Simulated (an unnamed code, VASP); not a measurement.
# GaSb in two plane-wave programs

One calculation is typed for both programs; each brings its own data sets. How far apart do they land? The cell is generated by rule, not measured, and may not be a known phase. The cell is taken from a series of runs on this material, whose earlier steps may have relaxed, scaled, displaced or heated it; both programs get it as it stands.

Main program and level: unnamed code; plane waves, with VASP 6.6.1 beside it; PBEsol.

The structure was built from a prototype and need not be the compound's stable phase.

**1. The starting structure**

Symmetry: P6_3/mmc, No. 194, hexagonal system. The conventional cell has a = 4.716 Å, b = 4.716 Å, c = 5.766 Å, α = 90.00°, β = 90.00°, γ = 120.00°. Ga has 5 Sb at 2.72 to 2.88 Å nearest. Sb has 5 Ga at 2.72 to 2.88 Å nearest. Farther neighbours are not listed.

**2. VASP: zone-centre phonons, PBEsol**

Second derivatives magnify differences that forces hide, and they need a tight electronic threshold.

Lines of VASP's logs that name or quote its potential files are left out.

File INCAR:

```
SYSTEM = GaSb
PREC = Accurate
ENCUT = 500
EDIFF = 1E-08
NELM = 120
ISMEAR = 1
SIGMA = 0.2
LREAL = .FALSE.
ALGO = Normal
GGA = PS
NBANDS = 24
LORBIT = 11
LWAVE = .FALSE.
LCHARG = .FALSE.
ISIF = 2
IBRION = 8
LASPH = .TRUE.
GGA_COMPAT = .FALSE.
KPAR = 2
```

File POSCAR:

```
GaSb
1.0
    4.7160150882     -0.0000029768      0.0000000000
   -2.3580049661      4.0841903594      0.0000000000
    0.0000000000      0.0000000000      5.7660595126
Ga Sb
2 2
Direct
    0.3333333333      0.6666666667      0.2500000000
    0.6666666667      0.3333333333      0.7500000000
    0.6666666667      0.3333333333      0.2500000000
    0.3333333333      0.6666666667      0.7500000000
```

File KPOINTS:

```
Automatic mesh
0
Gamma
12 12 6
0 0 0
```

PAW data sets: Ga_d and Sb (PBE family, release 64).

On the command line:

```sh
mpirun -np 2 vasp_std
```

Numbers of over 12 decimals in the logs are rounded to 6 here.

Output:

```text
[banner, memory and clock lines left out]
running    2 mpi-ranks, on    1 nodes
 distrk:  each k-point on    1 cores,    2 groups
 distr:  one band on    1 cores,    1 groups

 POSCAR found type information on POSCAR GaSb
 POSCAR found :  2 types and       4 ions
|                                                                             |
|               ----> ADVICE to this user running VASP <----                  |
|                                                                             |
|     You enforced a specific xc type in the INCAR file but a different       |
|     [... a line on the potential file left out ...]
|     I HOPE YOU KNOW WHAT YOU ARE DOING!                                     |
|                                                                             |

 LDA part: xc-table for (Slater+PW92), standard interpolation
 POSCAR, INCAR and KPOINTS ok, starting setup
 FFT: planning ... GRIDC
 FFT: planning ... GRID_SOFT
 FFT: planning ... GRID
 WAVECAR not read
 entering main loop
       N       E                     dE             d eps       ncg     rms          rms(c)
DAV:   1     0.224335507494E+03    0.22434E+03   -0.16420E+04  3656   0.185E+03
DAV:   2     0.674126877643E+01   -0.21759E+03   -0.21303E+03  4136   0.424E+02
DAV:   3    -0.149184200529E+02   -0.21660E+02   -0.21414E+02  4536   0.111E+02
DAV:   4    -0.154477363203E+02   -0.52932E+00   -0.52901E+00  4208   0.198E+01
DAV:   5    -0.154629092557E+02   -0.15173E-01   -0.15171E-01  4904   0.307E+00    0.378E+00
DAV:   6    -0.153686995021E+02    0.94210E-01   -0.16540E-01  4752   0.598E+00    0.210E+00
DAV:   7    -0.153379433697E+02    0.30756E-01   -0.57491E-02  4840   0.213E+00    0.398E-01
DAV:   8    -0.153371007047E+02    0.84266E-03   -0.10993E-02  4504   0.126E+00    0.567E-02
DAV:   9    -0.153373376547E+02   -0.23695E-03   -0.64138E-04  4368   0.264E-01    0.292E-02
DAV:  10    -0.153374580001E+02   -0.12035E-03   -0.19086E-04  4328   0.995E-02    0.709E-03
DAV:  11    -0.153374605089E+02   -0.25087E-05   -0.11017E-05  5128   0.240E-02    0.491E-03
DAV:  12    -0.153374608874E+02   -0.37854E-06   -0.28883E-06  4264   0.124E-02    0.202E-03
DAV:  13    -0.153374610102E+02   -0.12275E-06   -0.24152E-07  4456   0.455E-03    0.954E-04
DAV:  14    -0.153374610674E+02   -0.57255E-07   -0.75381E-08  4584   0.305E-03    0.416E-04
DAV:  15    -0.153374610780E+02   -0.10526E-07   -0.63284E-09  2760   0.712E-04    0.352E-05
DAV:  16    -0.153374610824E+02   -0.44638E-08   -0.92781E-10  2712   0.238E-04
   1 F= -.15337461E+02 E0= -.15336578E+02  d E =-.264834E-02
 Linear response reoptimize wavefunctions to high precision
DAV:   1    -0.153374610775E+02    0.49604E-08   -0.22256E-10  2632   0.161E-04
DAV:   2    -0.153374610774E+02    0.72760E-11   -0.66894E-11  2376   0.757E-05
 Linear response DOF=           4
 Linear response progress:
  Degree of freedom:   1/  4
       N       E                     dE             d eps       ncg     rms          rms(c)
RMM:   1    -0.167072800960E+00   -0.16707E+00    0.40831E-02 18228   0.664E+00
RMM:   2    -0.166751856517E+00    0.32094E-03   -0.35831E-02 24626   0.113E+00    0.323E-02
RMM:   3    -0.166351808009E+00    0.40005E-03   -0.36705E-03 26618   0.348E-01    0.227E-02
RMM:   4    -0.166253958277E+00    0.97850E-04   -0.55166E-04 27772   0.137E-01    0.607E-03
RMM:   5    -0.166258098156E+00   -0.41399E-05   -0.13703E-04 28761   0.544E-02    0.368E-03
RMM:   6    -0.166255601083E+00    0.24971E-05   -0.19226E-05 28884   0.234E-02    0.176E-03
RMM:   7    -0.166255093976E+00    0.50711E-06   -0.97153E-06 28829   0.105E-02    0.168E-04
RMM:   8    -0.166253801029E+00    0.12929E-05   -0.44276E-06 29257   0.496E-03    0.204E-04
RMM:   9    -0.166252025796E+00    0.17752E-05    0.74576E-08 28299   0.237E-03    0.854E-05
RMM:  10    -0.166252550967E+00   -0.52517E-06   -0.46416E-07 28913   0.118E-03    0.319E-05
RMM:  11    -0.166252217565E+00    0.33340E-06   -0.36811E-07 28221   0.583E-04    0.127E-05
RMM:  12    -0.166252234077E+00   -0.16511E-07    0.73108E-08 29482   0.295E-04    0.141E-05
RMM:  13    -0.166252228981E+00    0.50958E-08   -0.99011E-08 29129   0.152E-04    0.466E-06
 first order change of Fermi-energy  -0.10081E-04
 force on displaced ion       1 direction 1 :  -5.314  -0.001   0.000
 Linear response progress:
  Degree of freedom:   2/  4
       N       E                     dE             d eps       ncg     rms          rms(c)
RMM:   1    -0.168947981655E+00   -0.16895E+00    0.94785E-02  6171   0.679E+00
RMM:   2    -0.169026669382E+00   -0.78688E-04   -0.25480E-02  8358   0.948E-01    0.341E-02
RMM:   3    -0.169106639120E+00   -0.79970E-04   -0.33469E-03  9020   0.311E-01    0.230E-02
RMM:   4    -0.169151279044E+00   -0.44640E-04   -0.55945E-04  9125   0.121E-01    0.656E-03
RMM:   5    -0.169118267921E+00    0.33011E-04   -0.11320E-04  9262   0.447E-02    0.414E-03
RMM:   6    -0.169091879804E+00    0.26388E-04   -0.15210E-05  9485   0.170E-02    0.113E-03
RMM:   7    -0.169097085560E+00   -0.52058E-05   -0.45625E-06  9222   0.730E-03    0.359E-04
RMM:   8    -0.169095827722E+00    0.12578E-05    0.18083E-07  9617   0.314E-03    0.118E-04
RMM:   9    -0.169095322194E+00    0.50553E-06    0.44670E-07  9493   0.137E-03    0.593E-05
RMM:  10    -0.169095250488E+00    0.71707E-07   -0.35013E-08  9609   0.653E-04    0.109E-05
RMM:  11    -0.169095257678E+00   -0.71900E-08    0.12804E-07  9557   0.325E-04    0.618E-06
RMM:  12    -0.169095268532E+00   -0.10855E-07   -0.46479E-08  9329   0.167E-04    0.219E-06
RMM:  13    -0.169095258438E+00    0.10094E-07    0.49858E-08  9662   0.898E-05    0.187E-06
RMM:  14    -0.169095277988E+00   -0.19550E-07    0.35413E-08  9430   0.519E-05    0.633E-07
RMM:  15    -0.169095286600E+00   -0.86121E-08   -0.19022E-10  9223   0.319E-05    0.461E-07
 first order change of Fermi-energy  -0.36537E-03
 force on displaced ion       1 direction 3 :  -0.000  -0.000  -1.725
 Linear response progress:
  Degree of freedom:   3/  4
       N       E                     dE             d eps       ncg     rms          rms(c)
RMM:   1    -0.304423251574E-01   -0.30442E-01    0.62324E-03 25507   0.111E+00
RMM:   2    -0.268801186478E-01    0.35622E-02   -0.40936E-03 25332   0.317E-01    0.521E-02
RMM:   3    -0.269288995380E-01   -0.48781E-04   -0.21134E-04 27874   0.832E-02    0.267E-02
RMM:   4    -0.269511784977E-01   -0.22279E-04   -0.29567E-05 27452   0.339E-02    0.522E-03
RMM:   5    -0.269554632038E-01   -0.42847E-05   -0.34147E-06 28919   0.124E-02    0.234E-03
RMM:   6    -0.269477785016E-01    0.76847E-05   -0.53764E-07 27678   0.396E-03    0.102E-03
RMM:   7    -0.269461797706E-01    0.15987E-05    0.74375E-09 28703   0.126E-03    0.354E-04
RMM:   8    -0.269453412446E-01    0.83853E-06   -0.42022E-08 27902   0.484E-04    0.527E-05
RMM:   9    -0.269452222286E-01    0.11902E-06    0.42697E-08 28830   0.166E-04    0.127E-05
RMM:  10    -0.269452063219E-01    0.15907E-07   -0.35539E-09 28372   0.591E-05    0.232E-06
RMM:  11    -0.269452035016E-01    0.28204E-08   -0.46355E-10 29007   0.234E-05    0.975E-07
 first order change of Fermi-energy  -0.41898E-04
 force on displaced ion       3 direction 1 :  -5.988  -0.002   0.000
 Linear response progress:
  Degree of freedom:   4/  4
       N       E                     dE             d eps       ncg     rms          rms(c)
RMM:   1    -0.340816050097E-01   -0.34082E-01    0.15574E-02  8230   0.103E+00
RMM:   2    -0.312928342319E-01    0.27888E-02   -0.46270E-03  8902   0.265E-01    0.446E-02
RMM:   3    -0.313695241908E-01   -0.76690E-04   -0.46056E-04  8989   0.825E-02    0.208E-02
RMM:   4    -0.314112956685E-01   -0.41771E-04   -0.34593E-05  9337   0.333E-02    0.852E-03
RMM:   5    -0.314269727047E-01   -0.15677E-04   -0.19610E-05  9320   0.124E-02    0.121E-03
RMM:   6    -0.314230258643E-01    0.39468E-05    0.12294E-07  8995   0.444E-03    0.886E-04
RMM:   7    -0.314218956449E-01    0.11302E-05    0.43957E-07  9565   0.157E-03    0.343E-04
RMM:   8    -0.314219653313E-01   -0.69686E-07   -0.10202E-06  9373   0.506E-04    0.107E-04
RMM:   9    -0.314216578050E-01    0.30753E-06    0.13044E-07  9259   0.191E-04    0.295E-05
RMM:  10    -0.314215794954E-01    0.78310E-07   -0.20235E-07  9733   0.724E-05    0.107E-05
RMM:  11    -0.314215659020E-01    0.13593E-07    0.33209E-08  9252   0.310E-05    0.389E-06
RMM:  12    -0.314215619079E-01    0.39941E-08   -0.29856E-08  9399   0.143E-05    0.593E-07
 first order change of Fermi-energy   0.38640E-03
 force on displaced ion       3 direction 3 :   0.000  -0.000  -2.347
 Linear response finished
```

Parts of OUTCAR (step 2):

```text
ion  position               nearest neighbor table
   1  0.333  0.667  0.250-   3 2.72   3 2.72   3 2.72   4 2.88   4 2.88
   2  0.667  0.333  0.750-   4 2.72   4 2.72   4 2.72   3 2.88   3 2.88
   3  0.667  0.333  0.250-   1 2.72   1 2.72   1 2.72   2 2.88   2 2.88
   4  0.333  0.667  0.750-   2 2.72   2 2.72   2 2.72   1 2.88   1 2.88

  LATTYP: Found a hexagonal cell.
 ALAT       =     4.7160150882
 C/A-ratio  =     1.2226550180

 Subroutine GETGRP returns: Found 24 space group operations
 (whereof 12 operations were pure point group operations)

The static configuration has the point symmetry D_3d.
 The point group associated with its full space group is D_6h.

 Found     76 irreducible k-points:

   k-points           NKPTS =     76   k-points in BZ     NKDIM =     76   number of bands    NBANDS=     24

   dimension x,y,z NGX =    36 NGY =   36 NGZ =   42
   dimension x,y,z NGXF=    72 NGYF=   72 NGZF=   84

   ENCUT  =  500.0 eV  36.75 Ry    6.06 a.u.   8.60  8.60 10.51*2*pi/ulx,y,z

   NELECT =      36.0000    total number of electrons

 k-points in reciprocal lattice and weights: Automatic mesh
   0.00000000  0.00000000  0.00000000       0.001
   0.08333333 -0.00000000  0.00000000       0.007
   0.16666667 -0.00000000  0.00000000       0.007
   0.25000000  0.00000000  0.00000000       0.007
   0.33333333  0.00000000  0.00000000       0.007
   0.41666667 -0.00000000  0.00000000       0.007
   0.50000000  0.00000000  0.00000000       0.003
   0.08333333  0.08333333  0.00000000       0.007
   0.16666667  0.08333333  0.00000000       0.014
[...]
0.33333333  0.25000000  0.50000000       0.014
   0.33333333  0.33333333  0.50000000       0.002

 average (electrostatic) potential at core
       1 -65.2262       2 -65.2262       3 -87.3861       4 -87.3861

  Total        0.0537740      0.0537740      0.0407214      0.0000000      0.0000000      0.0000000
  in kB        0.7757519      0.7757519      0.5874526      0.0000000      0.0000000      0.0000000
  external PRESSURE =       0.7129854 kB  Pullay stress =       0.0000000 kB

  energy-cutoff  :      500.00
  volume of cell :      111.06
      direct lattice vectors                 reciprocal lattice vectors
     4.716015088 -0.000002977  0.000000000     0.212043504  0.122423196  0.000000000
    -2.358004966  4.084190359  0.000000000     0.000000155  0.244846659  0.000000000
     0.000000000  0.000000000  5.766059513     0.000000000  0.000000000  0.173428664

 POSITION                                       TOTAL-FORCE (eV/Angst)
 -----------------------------------------------------------------------------------
      0.00000      2.72279      1.44151         0.000000      0.000000      0.000000
      2.35801      1.36139      4.32454         0.000000      0.000000      0.000000
      2.35801      1.36139      1.44151        -0.000000     -0.000000      0.000000
      0.00000      2.72279      4.32454         0.000000     -0.000000      0.000000
 -----------------------------------------------------------------------------------
    total drift:                                0.000000     -0.000000      0.000000

 Eigenvectors and eigenvalues of the dynamical matrix
 ----------------------------------------------------

   1 f  =    5.556948 THz    34.915336 2PiTHz  185.359845 cm-1    22.981681 meV
             X         Y         Z           dx          dy          dz
      0.000002  2.722793  1.441515     0.485144    0.239816   -0.000000
      2.358008  1.361395  4.324545    -0.485144   -0.239816   -0.000000
      2.358008  1.361395  1.441515    -0.407984   -0.201674    0.000000
      0.000002  2.722793  4.324545     0.407984    0.201674   -0.000000

   2 f  =    5.556948 THz    34.915336 2PiTHz  185.359845 cm-1    22.981681 meV
             X         Y         Z           dx          dy          dz
      0.000002  2.722793  1.441515     0.239816   -0.485144    0.000000
      2.358008  1.361395  4.324545    -0.239816    0.485144   -0.000000
      2.358008  1.361395  1.441515    -0.201674    0.407984    0.000000
      0.000002  2.722793  4.324545     0.201674   -0.407984    0.000000

   3 f  =    5.436636 THz    34.159390 2PiTHz  181.346650 cm-1    22.484109 meV
             X         Y         Z           dx          dy          dz
      0.000002  2.722793  1.441515    -0.505696   -0.249924   -0.000000
      2.358008  1.361395  4.324545    -0.505696   -0.249924   -0.000000
      2.358008  1.361395  1.441515     0.382256    0.188918    0.000000
      0.000002  2.722793  4.324545     0.382256    0.188918   -0.000000

   4 f  =    5.436636 THz    34.159390 2PiTHz  181.346650 cm-1    22.484109 meV
             X         Y         Z           dx          dy          dz
      0.000002  2.722793  1.441515     0.249924   -0.505696   -0.000000
      2.358008  1.361395  4.324545     0.249924   -0.505696    0.000000
      2.358008  1.361395  1.441515    -0.188918    0.382256   -0.000000
      0.000002  2.722793  4.324545    -0.188918    0.382256   -0.000000

   5 f  =    3.135788 THz    19.702737 2PiTHz  104.598626 cm-1    12.968571 meV
             X         Y         Z           dx          dy          dz
      0.000002  2.722793  1.441515     0.000000   -0.000000   -0.501946
      2.358008  1.361395  4.324545    -0.000000    0.000000    0.501946
      2.358008  1.361395  1.441515     0.000000    0.000000   -0.498046
      0.000002  2.722793  4.324545    -0.000000    0.000000    0.498046

   6 f  =    3.133433 THz    19.687941 2PiTHz  104.520076 cm-1    12.958832 meV
             X         Y         Z           dx          dy          dz
      0.000002  2.722793  1.441515     0.000000    0.000000    0.562631
      2.358008  1.361395  4.324545    -0.000000   -0.000000    0.562631
      2.358008  1.361395  1.441515     0.000000    0.000000   -0.428307
      0.000002  2.722793  4.324545    -0.000000   -0.000000   -0.428307

   7 f  =    1.366067 THz     8.583255 2PiTHz   45.567106 cm-1     5.649599 meV
             X         Y         Z           dx          dy          dz
      0.000002  2.722793  1.441515     0.000000    0.000000    0.498046
      2.358008  1.361395  4.324545    -0.000000   -0.000000   -0.498046
      2.358008  1.361395  1.441515     0.000000    0.000000   -0.501946
      0.000002  2.722793  4.324545    -0.000000   -0.000000    0.501946

   8 f  =    0.925945 THz     5.817882 2PiTHz   30.886190 cm-1     3.829398 meV
             X         Y         Z           dx          dy          dz
      0.000002  2.722793  1.441515     0.408024    0.201595   -0.000000
      2.358008  1.361395  4.324545    -0.408024   -0.201595    0.000000
      2.358008  1.361395  1.441515     0.485190    0.239722    0.000000
      0.000002  2.722793  4.324545    -0.485190   -0.239722    0.000000

   9 f  =    0.925945 THz     5.817882 2PiTHz   30.886190 cm-1     3.829398 meV
             X         Y         Z           dx          dy          dz
      0.000002  2.722793  1.441515     0.201595   -0.408024   -0.000000
      2.358008  1.361395  4.324545    -0.201595    0.408024   -0.000000
      2.358008  1.361395  1.441515     0.239722   -0.485190   -0.000000
      0.000002  2.722793  4.324545    -0.239722    0.485190   -0.000000

  10 f/i=    0.002943 THz     0.018490 2PiTHz    0.098160 cm-1     0.012170 meV
             X         Y         Z           dx          dy          dz
      0.000002  2.722793  1.441515    -0.425847    0.021547   -0.000000
      2.358008  1.361395  4.324545    -0.425847    0.021547   -0.000000
      2.358008  1.361395  1.441515    -0.563363    0.028505   -0.000000
      0.000002  2.722793  4.324545    -0.563363    0.028505   -0.000000

  11 f/i=    0.002943 THz     0.018490 2PiTHz    0.098160 cm-1     0.012170 meV
             X         Y         Z           dx          dy          dz
      0.000002  2.722793  1.441515     0.021547    0.425847   -0.000000
      2.358008  1.361395  4.324545     0.021547    0.425847   -0.000000
      2.358008  1.361395  1.441515     0.028505    0.563363   -0.000000
      0.000002  2.722793  4.324545     0.028505    0.563363   -0.000000

  12 f/i=    0.008956 THz     0.056274 2PiTHz    0.298751 cm-1     0.037040 meV
             X         Y         Z           dx          dy          dz
      0.000002  2.722793  1.441515     0.000000   -0.000000   -0.428307
      2.358008  1.361395  4.324545     0.000000   -0.000000   -0.428307
      2.358008  1.361395  1.441515     0.000000   -0.000000   -0.562631
      0.000002  2.722793  4.324545     0.000000   -0.000000   -0.562631

 ELASTIC MODULI CONTR FROM IONIC RELAXATION (kBar)
 Direction    XX          YY          ZZ          XY          YZ          ZX
 --------------------------------------------------------------------------------
 XX        -252.7971    252.7971      0.0000     -0.0000      0.0000     -0.0000
 YY         252.7971   -252.7971     -0.0000     -0.0000     -0.0000      0.0000
 ZZ           0.0000     -0.0000     -0.0000     -0.0000     -0.0000      0.0000
 XY          -0.0000     -0.0000     -0.0000   -252.7971      0.0000     -0.0000
 YZ           0.0000     -0.0000     -0.0000      0.0000     -0.0000      0.0000
 ZX          -0.0000      0.0000      0.0000     -0.0000      0.0000     -0.0000
 --------------------------------------------------------------------------------
```

The PAW data sets were made with PBE, which is usual practice but a small mismatch for other functionals.

(Continued in part 2 of 2.)

[Lines on the potential files, build, host, timing and source positions are cut from VASP's logs without a mark.]

[Logs are printed without paths, hosts, clocks, repeated set-up lines and the standing remarks that a program may print on its own settings, such as how far it seeks lower states.]

[Hosts, paths, dates, database ids (printed as entryN), source tags and the programs' standing remarks are cut or masked in the printed files.]

[VASP runs that did not converge can be left out without a line of their own.]
